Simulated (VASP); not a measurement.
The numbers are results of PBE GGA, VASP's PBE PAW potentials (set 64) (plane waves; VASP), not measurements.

VASP input:

KPOINTS:
```
k-points along high-symmetry lines
15
Line-mode
Reciprocal
  0.000000   0.000000   0.000000 ! GAMMA
  0.500000  -0.500000   0.500000 ! H

  0.500000  -0.500000   0.500000 ! H
 -0.000000   0.000000   0.500000 ! N

 -0.000000   0.000000   0.500000 ! N
  0.000000   0.000000   0.000000 ! GAMMA

  0.000000   0.000000   0.000000 ! GAMMA
  0.250000   0.250000   0.250000 ! P

  0.250000   0.250000   0.250000 ! P
  0.500000  -0.500000   0.500000 ! H

  0.250000   0.250000   0.250000 ! P
 -0.000000   0.000000   0.500000 ! N
```

INCAR:
```
! general
SYSTEM  = Cs
PREC    = Accurate
ENCUT   = 520
LREAL   = .FALSE.
LASPH   = .TRUE.
ICHARG  = 11

! electronic loop
EDIFF   = 1E-7
NELM    = 100
ALGO    = Normal
LMAXMIX = 4

! smearing
ISMEAR  = 0
SIGMA   = 0.05

! functional
GGA     = PE

! output
LWAVE   = .FALSE.
LCHARG  = .FALSE.
LORBIT  = 11
```

POSCAR:
```
Cs
1
   -3.0746745352     3.0746745352     3.0746745352
    3.0746745352    -3.0746745352     3.0746745352
    3.0746745352     3.0746745352    -3.0746745352
Cs
1
Direct
  0.0000000000   0.0000000000   0.0000000000
```

POTCAR, in this order: Cs_sv (PBE.64 set). Program: vasp_std. Read from the step before: CHGCAR.

Output

File OSZICAR:
```
       N       E                     dE             d eps       ncg     rms          rms(c)
DAV:   1     0.566680598162E+02    0.56668E+02   -0.29796E+03  1440   0.780E+02
DAV:   2     0.377537678373E+01   -0.52893E+02   -0.51739E+02  2008   0.122E+02
DAV:   3    -0.959245516560E+00   -0.47346E+01   -0.47319E+01  1472   0.462E+01
DAV:   4    -0.101874325770E+01   -0.59498E-01   -0.59496E-01  2592   0.628E+00
DAV:   5    -0.101880560038E+01   -0.62343E-04   -0.62343E-04  1928   0.129E-01
DAV:   6    -0.101880563309E+01   -0.32708E-07   -0.32710E-07  2624   0.342E-03
   1 F= -.10188056E+01 E0= -.10184306E+01  d E =-.750152E-03
```

File OUTCAR:
```
 val. band max:        0.5947610319   @ k =   0.1071  -0.1071   0.5000

 cond. band min:       0.6542905842   @ k =   0.0893   0.0893   0.4107



 k-point     1 :       0.0000    0.0000    0.0000
  band No.  band energies     occupation
      1     -23.4383      2.00000
      2     -10.1829      2.00000
      3     -10.1829      2.00000
      4     -10.1829      2.00000
      5      -1.2407      2.00000
      6       2.9124      0.00000
      7       2.9124      0.00000
      8       2.9125      0.00000

 k-point     2 :       0.0357   -0.0357    0.0357
  band No.  band energies     occupation
      1     -23.4381      2.00000
      2     -10.1852      2.00000
      3     -10.1840      2.00000
      4     -10.1840      2.00000
      5      -1.2125      2.00000
      6       2.8920      0.00000
      7       2.8921      0.00000
      8       2.9283      0.00000

 k-point     3 :       0.0714   -0.0714    0.0714
  band No.  band energies     occupation
      1     -23.4377      2.00000
      2     -10.1919      2.00000
      3     -10.1873      2.00000
      4     -10.1873      2.00000
      5      -1.1290      2.00000
      6       2.8387      0.00000
      7       2.8387      0.00000
      8       2.9756      0.00000

 k-point     4 :       0.1071   -0.1071    0.1071
  band No.  band energies     occupation
      1     -23.4369      2.00000
      2     -10.2020      2.00000
      3     -10.1927      2.00000
      4     -10.1927      2.00000
      5      -0.9926      2.00000
      6       2.7704      0.00000
      7       2.7706      0.00000
      8       3.0599      0.00000

 k-point     5 :       0.1429   -0.1429    0.1429
  band No.  band energies     occupation
      1     -23.4360      2.00000
      2     -10.2144      2.00000
      3     -10.1999      2.00000
      4     -10.1999      2.00000
      5      -0.8073      2.00000
      6       2.7060      0.00000
      7       2.7060      0.00000
      8       2.8231      0.00000
...
```

The density is held fixed in this step, so its total energy and stress have no physical meaning. The occupations follow from filling only the k-points on the path, so they don't give the true Fermi level, which needs a uniform mesh. Unless said otherwise, spin-orbit coupling is left out, though it shifts the bands of the heavy elements here.

The system is Cs in the bcc structure, a metal: band 5 crosses the Fermi level. The distance between the printed "val. band max" and "cond. band min" only reflects the spacing of the k-points along the path and is no band gap. It was relaxed first.
